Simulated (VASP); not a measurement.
A VASP calculation is set up with these files.

KPOINTS:
```
Automatic mesh
0
Gamma
4 4 4
0 0 0
```

File POSCAR:
```
K2S
1
    0.0000000000     3.7791000000     3.7791000000
    3.7791000000     0.0000000000     3.7791000000
    3.7791000000     3.7791000000     0.0000000000
K S
2 1
Direct
  0.2407385356   0.2592614644   0.2724921278
  0.7500000000   0.7500000000   0.7500000000
  0.0000000000   0.0000000000   0.0000000000
```

INCAR:
```
SYSTEM = K2S
PREC = Accurate
ENCUT = 400
EDIFF = 1E-6
NELM = 100
ALGO = Normal
LREAL = .FALSE.
LASPH = .TRUE.
ISMEAR = 0
SIGMA = 0.05
GGA = PE
LWAVE = .FALSE.
LCHARG = .FALSE.
ISIF = 2
IBRION = 2
NSW = 40
EDIFFG = 0.01
```

POTCAR, in this order: K_sv S (PBE.64 set). Program: vasp_std.

Question: One choice in this input is risky. Which, and does it do harm here?

Answer: The risk: EDIFFG is positive. Here it does no harm: the run (PBE GGA, plane waves, VASP's PBE PAW potentials (set 64)) converges to the same energy and pressure as with the safe setting.
### OSZICAR
```
       N       E                     dE             d eps       ncg     rms          rms(c)
DAV:   1     0.131930301666E+03    0.13193E+03   -0.97800E+03  1152   0.105E+03
DAV:   2    -0.764519363036E+00   -0.13269E+03   -0.13080E+03  1352   0.299E+02
DAV:   3    -0.106586468752E+02   -0.98941E+01   -0.98780E+01  2232   0.646E+01
DAV:   4    -0.108653843542E+02   -0.20674E+00   -0.20670E+00  1584   0.876E+00
DAV:   5    -0.108755501710E+02   -0.10166E-01   -0.10166E-01  1928   0.123E+00    0.502E+00
DAV:   6    -0.946624445961E+01    0.14093E+01   -0.43860E+00  1520   0.858E+00    0.438E+00
DAV:   7    -0.938474460469E+01    0.81500E-01   -0.10735E+00  1448   0.374E+00    0.345E+00
DAV:   8    -0.940247468929E+01   -0.17730E-01   -0.23358E-01  1224   0.204E+00    0.619E-01
DAV:   9    -0.939533771881E+01    0.71370E-02   -0.70938E-02  1488   0.866E-01    0.558E-01
DAV:  10    -0.940091555114E+01   -0.55778E-02   -0.77726E-03  1160   0.401E-01    0.775E-02
DAV:  11    -0.940114637237E+01   -0.23082E-03   -0.22294E-03  1560   0.161E-01    0.461E-02
DAV:  12    -0.940144903979E+01   -0.30267E-03   -0.88022E-04  1152   0.109E-01    0.421E-02
DAV:  13    -0.940145281145E+01   -0.37717E-05   -0.74167E-05  1624   0.292E-02    0.143E-02
DAV:  14    -0.940145251660E+01    0.29485E-06   -0.92226E-06  1168   0.114E-02
   1 F= -.94014525E+01 E0= -.94014525E+01  d E =-.940145E+01
       N       E                     dE             d eps       ncg     rms          rms(c)
DAV:   1    -0.940322336951E+01   -0.17706E-02   -0.26924E-01  1152   0.355E+00    0.139E-01
DAV:   2    -0.940390496156E+01   -0.68159E-03   -0.75427E-03  1568   0.754E-01    0.588E-02
DAV:   3    -0.940390501218E+01   -0.50615E-07   -0.28993E-04  1904   0.949E-02    0.432E-02
DAV:   4    -0.940389827199E+01    0.67402E-05   -0.27944E-05  1592   0.381E-02    0.215E-02
DAV:   5    -0.940389853753E+01   -0.26554E-06   -0.72858E-06  1584   0.198E-02
   2 F= -.94038985E+01 E0= -.94038985E+01  d E =-.244602E-02
       N       E                     dE             d eps       ncg     rms          rms(c)
DAV:   1    -0.940345111730E+01    0.44715E-03   -0.24250E+00  1152   0.107E+01    0.421E-01
DAV:   2    -0.940956233203E+01   -0.61112E-02   -0.67703E-02  1560   0.227E+00    0.175E-01
DAV:   3    -0.940956177928E+01    0.55276E-06   -0.25714E-03  1904   0.284E-01    0.128E-01
DAV:   4    -0.940950196210E+01    0.59817E-04   -0.25049E-04  1616   0.114E-01    0.635E-02
DAV:   5    -0.940950454043E+01   -0.25783E-05   -0.64226E-05  1568   0.589E-02    0.126E-02
DAV:   6    -0.940950619355E+01   -0.16531E-05   -0.59171E-06  1712   0.160E-02    0.913E-03
DAV:   7    -0.940950610506E+01    0.88490E-07   -0.83566E-07  1192   0.852E-03
   3 F= -.94095061E+01 E0= -.94095061E+01  d E =-.805359E-02
```

The compound is K2S in the antifluorite structure. In the starting cell atoms are displaced from their ideal sites.
